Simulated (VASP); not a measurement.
# Si8I in VASP: notebook, part 2 of 2

VASP 6.6.1. The steps go on from the part before.

## Step 3: Work function, PBE

INCAR reads:

```
SYSTEM = Si8I
  PREC = Accurate
  ENCUT = 520
  EDIFF = 1E-6
  ISMEAR = 0
  SIGMA = 0.03
  LREAL = .False.
  LASPH = .True.
  NELM = 100
  ALGO = Normal
  ISIF = 2
  LWAVE = .False.
  LCHARG = .True.
  LDIPOL = .True.
  IDIPOL = 3
  DIPOL = 0.5 0.5 0.500
  GGA = PE
  LVHAR = .True.
  LVACPOTAV = .True.
  KPAR = 4
```

KPOINTS reads:

```
Automatic mesh
0
Gamma
  8 8 1
  0 0 0
```

POSCAR reads:

```
Si8I                                    
1.0
    3.8668983000      0.0000000000      0.0000000000
   -1.9334491000      3.3488322000      0.0000000000
    0.0000000000      0.0000000000     41.8104973200
  Si              I             
    16     2
Direct
     1.0000000000000000    0.0000000000000000    0.2265466328322522
     0.6666669999999968    0.3333330000000032    0.2449509766520030
     0.6666669999999968    0.3333330000000032    0.3016523562423142
     0.3333330000000032    0.6666669999999968    0.3205779459983978
     0.3333330000000032    0.6666669999999968    0.3772524929031080
     0.0000000000000000    0.0000000000000000    0.3961555992490666
     1.0000000000000000    1.0000000000000000    0.4528015310652743
     0.6666669999999968    0.3333330000000032    0.4716772920695377
     0.6666669999999968    0.3333330000000032    0.5283203079304627
     0.3333330000000032    0.6666669999999968    0.5471960589347251
     0.3333330000000032    0.6666669999999968    0.6038444007509332
     0.0000000000000000    0.0000000000000000    0.6227475070968921
     0.0000000000000000    0.0000000000000000    0.6794220540016020
     0.6666669999999968    0.3333330000000032    0.6983476437576858
     0.6666669999999968    0.3333330000000032    0.7550490233479971
     0.3333330000000032    0.6666669999999968    0.7734533671677478
     0.3333330000000032    0.6666669999999968    0.8324017290917615
     1.0000000000000000    1.0000000000000000    0.1675982709082384
```

Potentials or basis: VASP PAW PBE potentials, release 64 (Si, I).

The run is started by

```
> cat potpaw_PBE.64/Si/POTCAR potpaw_PBE.64/I/POTCAR > POTCAR
> mpirun -np 4 vasp_std > vasp.out
```

OUTCAR:

```text
SYSTEM = Si8I
   PREC = Accurate
   ENCUT = 520
   EDIFF = 1E-6
   ISMEAR = 0
   LREAL = .False.
   LASPH = .True.
   NELM = 100
   ISIF = 2
   GGA = PE

 ion  position               nearest neighbor table
   1  0.000  0.000  0.227-   2 2.36   2 2.36   2 2.36  18 2.46
   2  0.667  0.333  0.245-   1 2.36   1 2.36   1 2.36   3 2.37
   3  0.667  0.333  0.302-   4 2.37   4 2.37   4 2.37   2 2.37
   4  0.333  0.667  0.321-   3 2.37   3 2.37   3 2.37   5 2.37
   5  0.333  0.667  0.377-   6 2.37   6 2.37   6 2.37   4 2.37
   6  0.000  0.000  0.396-   5 2.37   5 2.37   5 2.37   7 2.37
[... 8 lines left out ...]
  15  0.667  0.333  0.755-  16 2.36  16 2.36  16 2.36  14 2.37
  16  0.333  0.667  0.773-  15 2.36  15 2.36  15 2.36  17 2.46
  17  0.333  0.667  0.832-  16 2.46
  18  0.000  0.000  0.168-   1 2.46

  LATTYP: Found a hexagonal cell.
 ALAT       =     3.8668983000
 C/A-ratio  =    10.8124119323

  Lattice vectors:

 A1 = (   3.8668983000,   0.0000000000,   0.0000000000)
 A2 = (  -1.9334491000,   3.3488322000,   0.0000000000)
[... 203 lines left out ...]
 fundamental gap:      0.3344393160
 Fermi energy:         3.2293849191

 k-point     1 :       0.0000    0.0000    0.0000
  band No.  band energies     occupation
      1     -10.3016      2.00000
      2     -10.2898      2.00000
      3      -9.1300      2.00000
      4      -8.9753      2.00000
      5      -8.7354      2.00000
      6      -8.4157      2.00000
[... 509 lines left out ...]
     48       6.1675      0.00000
     49       6.2105      0.00000

------------------------ aborting loop because EDIFF is reached ----------------------------------------

  FORCE on cell =-STRESS in cart. coord.  units (eV):
  Direction    XX          YY          ZZ          XY          YZ          ZX
  --------------------------------------------------------------------------------------
  -------------------------------------------------------------------------------------
  Total        3.6775988      3.6775989     -0.3016791      0.0000001      0.0000000     -0.0000000
  in kB       10.8826199     10.8826202     -0.8927181      0.0000002      0.0000000     -0.0000000
  external PRESSURE =       6.9575073 kB  Pullay stress =       0.0000000 kB

 VOLUME and BASIS-vectors are now :
 -----------------------------------------------------------------------------
  energy-cutoff  :      520.00
  volume of cell :      541.43
      direct lattice vectors                 reciprocal lattice vectors
     3.866898300  0.000000000  0.000000000     0.258605198  0.149305775  0.000000000
    -1.933449100  3.348832200  0.000000000     0.000000000  0.298611558  0.000000000
     0.000000000  0.000000000 41.810497320     0.000000000  0.000000000  0.023917439

 POSITION                                       TOTAL-FORCE (eV/Angst)
 -----------------------------------------------------------------------------------
      0.00000      0.00000      9.47203        -0.000000      0.000000      0.000055
      1.93345      1.11628     10.24152         0.000000     -0.000000      0.002300
      1.93345      1.11628     12.61224         0.000000     -0.000000      0.005052
     -0.00000      2.23256     13.40352        -0.000000     -0.000000      0.004014
     -0.00000      2.23256     15.77311         0.000000      0.000000     -0.002724
      0.00000      0.00000     16.56346        -0.000000      0.000000     -0.008512
[... 10 lines left out ...]
     -0.00000      2.23256     34.80313         0.000000      0.000000     -0.007003
      0.00000      0.00000      7.00737        -0.000000      0.000000      0.007003
 -----------------------------------------------------------------------------------
    total drift:                                0.000971     -0.000561      0.039529

  FREE ENERGIE OF THE ION-ELECTRON SYSTEM (eV)
  ---------------------------------------------------
  free  energy   TOTEN  =       -90.1595370031 eV

  energy  without entropy=      -90.1595370031  energy(sigma->0) =      -90.15953700

 vacuum level on the upper side and lower side of the slab         7.583         7.571
```

OSZICAR:

```text
N       E                     dE             d eps       ncg     rms          rms(c)
DAV:   1     0.343338113859E+03    0.34334E+03   -0.28604E+04   988   0.126E+03
DAV:   2    -0.571009285374E+02   -0.40044E+03   -0.38611E+03  1289   0.201E+02
DAV:   3    -0.901026116074E+02   -0.33002E+02   -0.32129E+02  1286   0.556E+01
[... 21 lines left out ...]
DAV:  25    -0.901595236834E+02   -0.64364E-05   -0.18028E-06   764   0.471E-03    0.864E-03
DAV:  26    -0.901595254201E+02   -0.17367E-05   -0.25076E-07   624   0.219E-03    0.103E-02
DAV:  27    -0.901595315238E+02   -0.61037E-05   -0.19141E-07   679   0.156E-03    0.484E-03
DAV:  28    -0.901595367416E+02   -0.52177E-05   -0.52537E-07   678   0.309E-03    0.368E-03
DAV:  29    -0.901595370031E+02   -0.26159E-06   -0.13765E-07   628   0.136E-03
   1 F= -.90159537E+02 E0= -.90159537E+02  d E =-.610850E-16
```

stdout:

```text
POSCAR found type information on POSCAR SiI
 POSCAR found :  2 types and      18 ions
 scaLAPACK will be used
 -----------------------------------------------------------------------------
|                                                                             |
[... 26 lines left out ...]
|     field-free region was found. Please increase the size of  your cell     |
|     in the dimension of the dipole correction to obtain accurate            |
|     workfunction values.                                                    |
|                                                                             |
 -----------------------------------------------------------------------------
```

Wall time 1.8 min (4 MPI ranks of AMD EPYC 9R45 (Zen 5), shared host); peak memory 0.74 GiB.

What came out:

```
Free energy                            : -90.1595 eV
Largest force                          : 0.009 eV/Å
Band gap on the k mesh                 : 0.33 eV, indirect (least direct gap 1.06 eV)
Ionisation potential of the upper face : 4.52 eV
```

Forces on the atoms (eV/Å):
```
Si   0.000  0.000  0.000
Si   0.000  0.000  0.002
Si   0.000  0.000  0.005
Si   0.000  0.000  0.004
Si   0.000  0.000 -0.003
Si   0.000  0.000 -0.009
Si   0.000  0.000 -0.003
Si   0.000  0.000  0.000
Si   0.000  0.000  0.000
Si   0.000  0.000  0.003
Si   0.000  0.000  0.009
Si   0.000  0.000  0.003
Si   0.000  0.000 -0.004
Si   0.000  0.000 -0.005
Si   0.000  0.000 -0.002
Si   0.000  0.000  0.000
I    0.000  0.000 -0.007
I    0.000  0.000  0.007
```

Caveat: spin-orbit coupling is left out, which moves the levels of the heavy elements.
